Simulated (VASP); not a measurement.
# Adsorption sites of OH on Cu(111), part 2 of 8

Aim: adsorption energies of OH on the high-symmetry sites of Cu(111), at a coverage of 1/4.

VASP 6.6.1, plane waves and PAW; the level of theory is named at each step.

So far. Step 3 (The bulk reference, job self-consistent run, k-mesh …): The run ends at a pressure of -0.70 GPa.

### Step 4. Surface relaxation

Level of this step: PBE; plane waves and PAW (Cu) (VASP).

System of this step: Cu(111). The cell holds 12 atoms: 12 Cu. Its edges and angles: a = 5.142 Å, b = 5.142 Å, c = 19.198 Å, α = 90.0°, β = 90.0°, γ = 60.0°. It derives from Cu. 3 layers of fcc Cu, cut at this functional's lattice. Vacuum lies along c.

The free atoms relax, while those held by selective dynamics keep their cut positions.

Input file INCAR:

```
SYSTEM = Cu
PREC = Normal
ENCUT = 440
EDIFF = 1E-05
NELM = 120
ISMEAR = 1
SIGMA = 0.15
LREAL = .FALSE.
ALGO = Fast
GGA = PE
NBANDS = 81
LASPH = .TRUE.
LORBIT = 11
LWAVE = .FALSE.
LCHARG = .FALSE.
KPAR = 4
IBRION = 2
NSW = 40
ISIF = 2
EDIFFG = -0.03
POTIM = 0.4
MAXMIX = 40
IDIPOL = 3
LDIPOL = .TRUE.
DIPOL = 0.5 0.5 0.5
```

Input file POSCAR:

```
Cu
1.0
    5.1420389754      0.0000000000      0.0000000000
    2.5710194877      4.4531363799      0.0000000000
    0.0000000000      0.0000000000     19.1984572424
Cu
12
Selective dynamics
Direct
    0.1666666700      0.1666666700      0.3906563900  F F F
    0.6666666700      0.1666666700      0.3906563900  F F F
    0.1666666700      0.6666666700      0.3906563900  F F F
    0.6666666700      0.6666666700      0.3906563900  F F F
    0.8333333300      0.3333333300      0.5000000000  T T T
    0.3333333300      0.3333333300      0.5000000000  T T T
    0.8333333300      0.8333333300      0.5000000000  T T T
    0.3333333300      0.8333333300      0.5000000000  T T T
    0.0000000000      0.0000000000      0.6093436100  T T T
    0.5000000000      0.0000000000      0.6093436100  T T T
    0.0000000000      0.5000000000      0.6093436100  T T T
    0.5000000000      0.5000000000      0.6093436100  T T T
```

Input file KPOINTS:

```
Automatic mesh
0
Gamma
6 6 1
0 0 0
```

Potentials, in the order of the species: Cu (PBE family, release 64).

The run is started by

```console
> mpirun -np 4 vasp_std
```

The program printed:

```text
[banner, memory and clock lines left out]
running    4 mpi-ranks, on    1 nodes
 distrk:  each k-point on    1 cores,    4 groups
 distr:  one band on    1 cores,    1 groups

 POSCAR found type information on POSCAR Cu
 POSCAR found :  1 types and      12 ions
 LDA part: xc-table for (Slater+PW92), standard interpolation
 POSCAR, INCAR and KPOINTS ok, starting setup
 FFT: planning ... GRIDC
 FFT: planning ... GRID_SOFT
 FFT: planning ... GRID
 WAVECAR not read
 entering main loop
       N       E                     dE             d eps       ncg     rms          rms(c)
DAV:   1     0.114241719125E+04    0.11424E+04   -0.50897E+04  1134   0.174E+03
DAV:   2     0.772233526685E+02   -0.10652E+04   -0.10284E+04  1134   0.398E+02
DAV:   3    -0.449282501922E+02   -0.12215E+03   -0.11292E+03  1212   0.190E+02
DAV:   4    -0.501760191538E+02   -0.52478E+01   -0.51933E+01  1250   0.524E+01
DAV:   5    -0.503196279738E+02   -0.14361E+00   -0.14342E+00  1379   0.677E+00    0.255E+01
RMM:   6    -0.455829333124E+02    0.47367E+01   -0.11642E+02  1138   0.998E+01    0.151E+01
RMM:   7    -0.408270274360E+02    0.47559E+01   -0.26014E+01  1135   0.515E+01    0.175E+00
RMM:   8    -0.408527878113E+02   -0.25760E-01   -0.15584E+00  1185   0.665E+00    0.123E+00
RMM:   9    -0.408582857093E+02   -0.54979E-02   -0.34234E-01  1190   0.282E+00    0.576E-01
RMM:  10    -0.408570881831E+02    0.11975E-02   -0.96575E-02  1175   0.219E+00    0.306E-01
RMM:  11    -0.408545176535E+02    0.25705E-02   -0.27698E-02  1214   0.108E+00    0.282E-01
RMM:  12    -0.408536718506E+02    0.84580E-03   -0.10241E-02  1157   0.702E-01    0.204E-01
RMM:  13    -0.408521652259E+02    0.15066E-02   -0.58943E-03  1163   0.486E-01    0.203E-01
RMM:  14    -0.408515637909E+02    0.60144E-03   -0.63993E-03  1142   0.724E-01    0.123E-01
RMM:  15    -0.408518330593E+02   -0.26927E-03   -0.14846E-03  1180   0.245E-01    0.534E-02
RMM:  16    -0.408521428258E+02   -0.30977E-03   -0.54411E-04  1269   0.111E-01    0.254E-02
RMM:  17    -0.408523503896E+02   -0.20756E-03   -0.27070E-04  1143   0.121E-01    0.302E-02
RMM:  18    -0.408524548893E+02   -0.10450E-03   -0.10688E-04  1065   0.658E-02    0.176E-02
RMM:  19    -0.408525062774E+02   -0.51388E-04   -0.44637E-05   865   0.470E-02    0.394E-03
RMM:  20    -0.408525923154E+02   -0.86038E-04   -0.23248E-05   703   0.262E-02    0.690E-03
RMM:  21    -0.408526487570E+02   -0.56442E-04   -0.16707E-05   666   0.361E-02    0.759E-03
RMM:  22    -0.408526800028E+02   -0.31246E-04   -0.77093E-06   657   0.224E-02    0.123E-03
RMM:  23    -0.408526862930E+02   -0.62902E-05   -0.15326E-06   605   0.651E-03
   1 F= -.40852686E+02 E0= -.40834773E+02  d E =-.408527E+02
 curvature:   0.00 expect dE= 0.000E+00 dE for cont linesearch  0.000E+00
 trial: gam= 0.00000 g(F)=  0.179E-02 g(S)=  0.000E+00 ort = 0.000E+00 (trialstep = 0.100E+01)
 search vector abs. value=  0.179E-02
 bond charge predicted
       N       E                     dE             d eps       ncg     rms          rms(c)
DAV:   1    -0.408537841601E+02   -0.11042E-02   -0.39642E-01  1250   0.231E+00    0.429E-02
RMM:   2    -0.408542950946E+02   -0.51093E-03   -0.51937E-03  1146   0.571E-01    0.941E-02
RMM:   3    -0.408544066954E+02   -0.11160E-03   -0.24018E-03  1343   0.316E-01    0.363E-02
RMM:   4    -0.408544409861E+02   -0.34291E-04   -0.50202E-04  1248   0.104E-01    0.431E-02
RMM:   5    -0.408544414812E+02   -0.49513E-06   -0.68196E-05   969   0.523E-02
   2 F= -.40854441E+02 E0= -.40836511E+02  d E =-.175519E-02
[...]
3 F= -.40858197E+02 E0= -.40840209E+02  d E =-.551119E-02
[...]
4 F= -.40860362E+02 E0= -.40842538E+02  d E =-.767536E-02
[...]
5 F= -.40860081E+02 E0= -.40842194E+02  d E =-.739506E-02
[...]
6 F= -.40861724E+02 E0= -.40843892E+02  d E =-.164226E-02
[...]
7 F= -.40865497E+02 E0= -.40847907E+02  d E =-.541543E-02
 curvature:  -5.67 expect dE=-0.610E-02 dE for cont linesearch -0.169E-02
 ZBRENT: increasing intervall
 opt :   7.9474  next Energy=   -40.868199 (dE=-0.812E-02)
 bond charge predicted
       N       E                     dE             d eps       ncg     rms          rms(c)
DAV:   1    -0.408219301397E+02    0.43575E-01   -0.27390E+01  1188   0.198E+01    0.382E-01
RMM:   2    -0.408510259469E+02   -0.29096E-01   -0.29634E-01  1158   0.420E+00    0.274E-01
RMM:   3    -0.408664997728E+02   -0.15474E-01   -0.16014E-01  1475   0.219E+00    0.885E-02
RMM:   4    -0.408679001205E+02   -0.14003E-02   -0.14261E-02  1298   0.554E-01    0.530E-02
RMM:   5    -0.408680705046E+02   -0.17038E-03   -0.13781E-03  1533   0.179E-01    0.860E-02
RMM:   6    -0.408680693617E+02    0.11429E-05   -0.45713E-05   835   0.295E-02
   8 F= -.40868069E+02 E0= -.40851233E+02  d E =-.798801E-02
 curvature:  -9.06 expect dE=-0.313E-03 dE for cont linesearch -0.387E-04
 trial: gam=-0.04999 g(F)=  0.345E-04 g(S)=  0.000E+00 ort =-0.153E-03 (trialstep = 0.223E+01)
 search vector abs. value=  0.636E-04
 reached required accuracy - stopping structural energy minimisation
```

Elapsed: 2.4 min, on 4 MPI ranks of Intel Xeon 6975P-C (Granite Rapids), shared host; peak memory 1.5 GiB.

From OUTCAR (step 4):

```text
  LATTYP: Found a hexagonal cell.
 ALAT       =     5.1420389754
 C/A-ratio  =     3.7336273285

 Subroutine GETGRP returns: Found 12 space group operations
 (whereof  6 operations were pure point group operations)

The static configuration has the point symmetry C_3v.
 The point group associated with its full space group is D_3d.

 Found      7 irreducible k-points:

   k-points           NKPTS =      7   k-points in BZ     NKDIM =      7   number of bands    NBANDS=     81

   dimension x,y,z NGX =    28 NGY =   28 NGZ =  100
   dimension x,y,z NGXF=    56 NGYF=   56 NGZF=  200

   ENCUT  =  440.0 eV  32.34 Ry    5.69 a.u.   8.79  8.79 32.84*2*pi/ulx,y,z

   NELECT =     132.0000    total number of electrons

 dipolmoment           0.000000      0.000000      0.000340 electrons x Angstroem

 E-fermi :  -0.6957

 k-point     1 :       0.0000    0.0000    0.0000
  band No.  band energies     occupation
    ...
     60      -2.0187      2.00000
     61      -2.0042      2.00000
     62      -2.0042      2.00000
     63      -2.0042      2.00000
     64      -0.6732      0.74903
     65      -0.6283      0.31776
     66      -0.6283      0.31776
     67      -0.6282      0.31755
     68       0.4744     -0.00000
     69       0.4744     -0.00000
    ...

 k-point     2 :       0.1667    0.0000    0.0000
  band No.  band energies     occupation
    ...
     63      -1.7721      2.00000
     64      -1.7490      2.00000
     65      -0.6871      0.90333
     66      -0.6871      0.90315
     67      -0.6805      0.82915
     68      -0.1861     -0.00002
     69       0.3984     -0.00000
     70       0.3984     -0.00000
     71       1.6725     -0.00000
     72       1.6725     -0.00000
    ...

  Total       -4.1722018     -4.1722018     -0.5871101      0.0000000      0.0000000     -0.0000000
  in kB      -15.2057624    -15.2057624     -2.1397471      0.0000000      0.0000000     -0.0000000
  external PRESSURE =     -10.8504240 kB  Pullay stress =       0.0000000 kB

  energy-cutoff  :      440.00
  volume of cell :      439.61
      direct lattice vectors                 reciprocal lattice vectors
     5.142038975  0.000000000  0.000000000     0.194475383 -0.112280415  0.000000000
     2.571019488  4.453136380  0.000000000     0.000000000  0.224560830  0.000000000
     0.000000000  0.000000000 19.198457242     0.000000000  0.000000000  0.052087519

 POSITION                                       TOTAL-FORCE (eV/Angst)
 -----------------------------------------------------------------------------------
      1.28551      0.74219      7.50000         0.000000     -0.000000     -0.006131
      3.85653      0.74219      7.50000        -0.000000     -0.000000     -0.006131
      2.57102      2.96876      7.50000        -0.000000     -0.000000     -0.006131
      5.14204      2.96876      7.50000         0.000000      0.000000     -0.006131
      5.14204      1.48438      9.56090         0.000000      0.000000     -0.007057
      2.57102      1.48438      9.56090         0.000000     -0.000000     -0.007057
      6.42755      3.71095      9.56090         0.000000      0.000000     -0.007057
      3.85653      3.71095      9.56090         0.000000     -0.000000     -0.007057
      0.00000      0.00000     11.62094        -0.000000     -0.000000      0.013189
      2.57102      0.00000     11.62094        -0.000000      0.000000      0.013189
      1.28551      2.22657     11.62094        -0.000000     -0.000000      0.013189
      3.85653      2.22657     11.62094        -0.000000      0.000000      0.013189
 -----------------------------------------------------------------------------------
    total drift:                                0.000009      0.000005      0.000170

  FREE ENERGIE OF THE ION-ELECTRON SYSTEM (eV)
  ---------------------------------------------------
  free  energy   TOTEN  =       -40.8680693617 eV

  energy  without entropy=      -40.8175614458  energy(sigma->0) =      -40.85123339

 vacuum level on the upper side and lower side of the slab         3.938         3.922

 total charge
# of ion       s       p       d       tot
------------------------------------------
    1        0.452   0.290   9.184   9.926
    2        0.452   0.290   9.184   9.926
    3        0.452   0.290   9.184   9.926
    4        0.452   0.290   9.184   9.926
    5        0.438   0.370   9.188   9.996
    6        0.438   0.370   9.188   9.996
    7        0.438   0.370   9.188   9.996
    8        0.438   0.370   9.188   9.996
    9        0.452   0.290   9.184   9.925
   10        0.452   0.290   9.184   9.925
   11        0.452   0.290   9.184   9.925
   12        0.452   0.290   9.184   9.925
--------------------------------------------------
tot          5.365   3.800 110.224 119.390

[... 1 part as in an earlier step ...]

[... 7 further parts left out ...]
```

The run keeps the 6 symmetry operations of its start, so it cannot find a distortion of lower symmetry.

Step by step:

```
step  energy less that of the first step (eV)  largest force (eV/Å)
   1                                   0.0000                0.1077
   2                                  -0.0018                0.0861
   3                                  -0.0055                0.0570
   4                                  -0.0077                0.1480
   5                                  -0.0074                0.1235
   6                                  -0.0090                0.1139
   7                                  -0.0128                0.0823
   8                                  -0.0154                0.0132
```

The atoms that moved most (Å):

```
atom     dx     dy      dz  length
Cu12  0.000  0.000  -0.078   0.078
Cu11  0.000  0.000  -0.078   0.078
Cu10  0.000  0.000  -0.078   0.078
 Cu9  0.000  0.000  -0.078   0.078
 Cu8  0.000  0.000  -0.038   0.038
 Cu7  0.000  0.000  -0.038   0.038
 Cu6  0.000  0.000  -0.038   0.038
 Cu5  0.000  0.000  -0.038   0.038
```

Final coordinates:

```xyz
12
Lattice="5.1420 0.0000 0.0000 2.5710 4.4531 0.0000 0.0000 0.0000 19.1985" Properties=species:S:1:pos:R:3
Cu    1.2855    0.7422    7.5000
Cu    3.8565    0.7422    7.5000
Cu    2.5710    2.9688    7.5000
Cu    5.1420    2.9688    7.5000
Cu    5.1420    1.4844    9.5609
Cu    2.5710    1.4844    9.5609
Cu    6.4275    3.7109    9.5609
Cu    3.8565    3.7109    9.5609
Cu    0.0000    0.0000   11.6209
Cu    2.5710    0.0000   11.6209
Cu    1.2855    2.2266   11.6209
Cu    3.8565    2.2266   11.6209
```

This step gave:

```
electronic cycles       : 75
electrons               : 132
free energy (TOTEN)     : -40.87 eV
energy at zero smearing : -40.85 eV
Fermi energy            : -0.6957 eV
dipole moment           : 0, 0, 3.40e-4 e·Å
```

The run ended after 8 ionic steps, 0.015 eV below its first step, once the forces on the free atoms met EDIFFG = -0.03.

(Continued in part 3 of 8.)

[Lines on the potential files, build, host, timing and source positions are cut from VASP's logs without a mark.]

[Logs are printed without paths, hosts, clocks, repeated set-up lines and the standing remarks that a program may print on its own settings, such as how far it seeks lower states.]

[Hosts, paths, dates, database ids (printed as entryN), source tags and the programs' standing remarks are cut or masked in the printed files.]

[Runs that stopped without an error message from VASP are left out.]

[In band tables of VASP the shares of atoms and orbitals are scaled to a sum of 1 inside the atoms' spheres.]
